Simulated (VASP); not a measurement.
VASP ran on this input.

POSCAR:
```
BeSe
1.0
  0.0000000000   2.5700000000   2.5700000000
  2.5700000000   0.0000000000   2.5700000000
  2.5700000000   2.5700000000   0.0000000000
Be Se
1 1
Direct
  0.0000000000   0.0000000000   0.0000000000
  0.2500000000   0.2500000000   0.2500000000
```

INCAR:
```
LCHARG = .False.
ALGO = Normal
NELM = 100   # most electronic steps
ISMEAR = 0
LASPH = .True.   # aspherical one-centre terms
NSW = 60
SYSTEM = BeSe
SIGMA = 0.05   # width (eV)
LMAXMIX = 4
EDIFF = 1E-6   # SCF stop (eV)
EDIFFG = -0.01
METAGGA = R2SCAN
PREC = Accurate
ISIF = 3
LMIXTAU = .True.
LREAL = .False.   # projection in real space or not
ENCUT = 400
IBRION = 2   # conjugate gradients
LWAVE = .False.
```

KPOINTS:
```
Automatic mesh
0
gamma
8 8 8
```

POTCAR, in this order: Be Se (PBE.64 set). Program: vasp_std.

**Question.** Write an equivalent input for the unnamed code.

**Answer.** One equivalent input (not run):
Unnamed-code input:
```yaml
crystal:
  lattice:
    - [0.0000000, 2.5700000, 2.5700000]
    - [2.5700000, 0.0000000, 2.5700000]
    - [2.5700000, 2.5700000, 0.0000000]
  atoms:
    - { symbol: Be, position: [0.0000000, 0.0000000, 0.0000000] }
    - { symbol: Se, position: [0.2500000, 0.2500000, 0.2500000] }
kpoints:
  mp_grid: { grid: [8, 8, 8] }
hamiltonian:
  xc: r2scan
  pseudopotentials: { kind: paw }
scf:
  occupations: { method: gaussian, width: 0.05 }
  max_iter: 100
relax:
  max_steps: 60
  f_tol: 0.01
  cell: {}
output: { forces: true, stress: true, eigenvalues: true }
```
What does not carry over: each code has its own PAW files, so the cut-off isn't converted (ENCUT is set for VASP's; basis.ecutwfc is left out, and the unnamed code then takes the one that its files recommend); the unnamed code stops its SCF on the density residual and VASP on the energy change (EDIFF).

The compound is BeSe in the zinc blende structure. This run relaxes it. Symmetry was kept, so distortions that lower it aren't found.
